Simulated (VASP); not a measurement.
The input files of a VASP run:

### INCAR
```
SYSTEM = Gd
PREC = Accurate
ENCUT = 400
EDIFF = 1E-6
NELM = 100
ALGO = Normal
LREAL = .FALSE.
LASPH = .TRUE.
ISMEAR = 1
SIGMA = 0.1
GGA = PE
LMAXMIX = 6
LWAVE = .FALSE.
LCHARG = .FALSE.
ISIF = 2
```

KPOINTS:
```
Automatic mesh
0
Gamma
9 9 5
0 0 0
```

**POSCAR**
```
Gd
1
    1.8513216076    -3.2065670600     0.0000000000
    1.8513220011     3.2065774682     0.0000000000
    0.0000000000     0.0000000000     5.8955659846
Gd
2
Direct
  0.3333330000   0.6666670000   0.2500000000
  0.6666670000   0.3333330000   0.7500000000
```

POTCAR, in this order: Gd_3 (PBE.64 set). Program: vasp_std.

Leave aside the frozen 4f shell and the missing spin polarisation, which are a matter of the model. One other thing in this input is risky, in how the cell is written. Which, and does it do harm here?

The risk: the lattice vectors carry noise near SYMPREC. Here it does no harm: the run (PBE GGA, plane waves, VASP's PBE PAW potentials (set 64)) converges to the same energy and pressure as with the safe setting.
**OSZICAR**
```
       N       E                     dE             d eps       ncg     rms          rms(c)
DAV:   1     0.347638325902E+02    0.34764E+02   -0.77626E+03   936   0.998E+02
DAV:   2    -0.744337746804E+01   -0.42207E+02   -0.41094E+02  1031   0.208E+02
DAV:   3    -0.909905305650E+01   -0.16557E+01   -0.15813E+01  1267   0.261E+01
DAV:   4    -0.912964237472E+01   -0.30589E-01   -0.30505E-01  1166   0.384E+00
DAV:   5    -0.913060951861E+01   -0.96714E-03   -0.96704E-03  1427   0.504E-01    0.214E+01
DAV:   6    -0.912958707220E+01    0.10224E-02   -0.22696E-02  1091   0.119E+00    0.128E+01
DAV:   7    -0.913693340877E+01   -0.73463E-02   -0.41023E-02  1036   0.160E+00    0.207E-01
DAV:   8    -0.913659380766E+01    0.33960E-03   -0.22635E-03  1111   0.351E-01    0.532E-02
DAV:   9    -0.913660557929E+01   -0.11772E-04   -0.19898E-04  1249   0.103E-01    0.348E-02
DAV:  10    -0.913660043812E+01    0.51412E-05   -0.32748E-05  1170   0.398E-02    0.466E-02
DAV:  11    -0.913660200654E+01   -0.15684E-05   -0.57798E-06  1106   0.167E-02    0.175E-03
DAV:  12    -0.913660222232E+01   -0.21578E-06   -0.30713E-07   623   0.430E-03
   1 F= -.91366022E+01 E0= -.91380375E+01  d E =0.430569E-02
```

The compound is Gd in the hcp structure. The cell was not relaxed at this level. The 4f electrons are frozen in the core of the lanthanide potential, and the run is not spin-polarised, so the 4f levels and the ferromagnetism of real Gd are missing.
